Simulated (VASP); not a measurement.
A convergence study with VASP on EuO (rock salt): a few settings are varied, all else stays as given below, so the limit is that of these other settings. The cell's lengths are 1 % over those of the tabulated start and one atom is moved, so it is off equilibrium.

```
EuO
1.0
    0.00000     2.59570     2.59570
    2.59570     0.00000     2.59570
    2.59570     2.59570     0.00000
Eu O
1 1
Direct
  0.00000   0.00000   0.00000
  0.48833   0.51167   0.51167
```

Method: PBE GGA, VASP's PBE PAW potentials (set 64) (plane waves; VASP). The last row used: ADDGRID = .TRUE., 600 eV cut-off, 10×10×10 Γ-centred mesh, Gaussian smearing of 0.050 eV, potentials Eu_2 O.

The 4f electrons are frozen in the core of the lanthanide potential, so 4f levels, which can set the real gap, and their magnetism are missing. Gaps are read on the run's mesh, which can miss a band edge.

| setting | E (eV/atom) | pressure (GPa) | gap on the mesh (eV) | plane waves |
|---|---|---|---|---|
| ADDGRID = unset, ENCUT = 300, PREC = Low | -6.6073 | -31.92 | 2.974 | 424 |
| ADDGRID = unset, ENCUT = 300, PREC = Normal | -6.6069 | -31.93 | 2.974 | 424 |
| ADDGRID = .TRUE., ENCUT = 300, PREC = Normal | -6.6069 | -31.93 | 2.974 | 424 |
| ADDGRID = .TRUE., ENCUT = 300, PREC = Accurate | -6.6051 | -31.88 | 2.973 | 424 |
| ADDGRID = unset, ENCUT = 400, PREC = Low | (withheld) | (withheld) | 2.925 | 647 |
| ADDGRID = unset, ENCUT = 400, PREC = Normal | -6.5451 | -13.24 | 2.925 | 647 |
| ADDGRID = .TRUE., ENCUT = 400, PREC = Normal | -6.5451 | -13.24 | 2.925 | 647 |
| ADDGRID = .TRUE., ENCUT = 400, PREC = Accurate | -6.5435 | -13.29 | 2.925 | 647 |
| ADDGRID = unset, ENCUT = 500, PREC = Low | -6.5362 | -10.44 | 2.921 | 907 |
| ADDGRID = unset, ENCUT = 500, PREC = Normal | -6.5358 | -10.45 | 2.921 | 907 |
| ADDGRID = .TRUE., ENCUT = 500, PREC = Normal | (withheld) | -10.45 | 2.921 | 907 |
| ADDGRID = .TRUE., ENCUT = 500, PREC = Accurate | -6.5356 | -10.47 | 2.921 | 907 |
| ADDGRID = unset, ENCUT = 600, PREC = Low | -6.5369 | -10.49 | 2.922 | 1211 |
| ADDGRID = unset, ENCUT = 600, PREC = Normal | -6.5364 | -10.50 | 2.922 | 1211 |
| ADDGRID = .TRUE., ENCUT = 600, PREC = Normal | -6.5364 | -10.50 | 2.922 | 1211 |
| ADDGRID = .TRUE., ENCUT = 600, PREC = Accurate | -6.5364 | -10.50 | 2.922 | 1211 |

Q: Complete the blanks.

A: 
- ADDGRID = unset, ENCUT = 400, PREC = Low, E (eV/atom): -6.5455
- ADDGRID = unset, ENCUT = 400, PREC = Low, pressure (GPa): -13.23
- ADDGRID = .TRUE., ENCUT = 500, PREC = Normal, E (eV/atom): -6.5357

Left out are rungs that failed or repeat a setting and relaxations that didn't move; long series are thinned to 24 rows.

The compound is EuO in the rock salt structure. The cell was not relaxed at this level, it is distorted from the ideal structure.
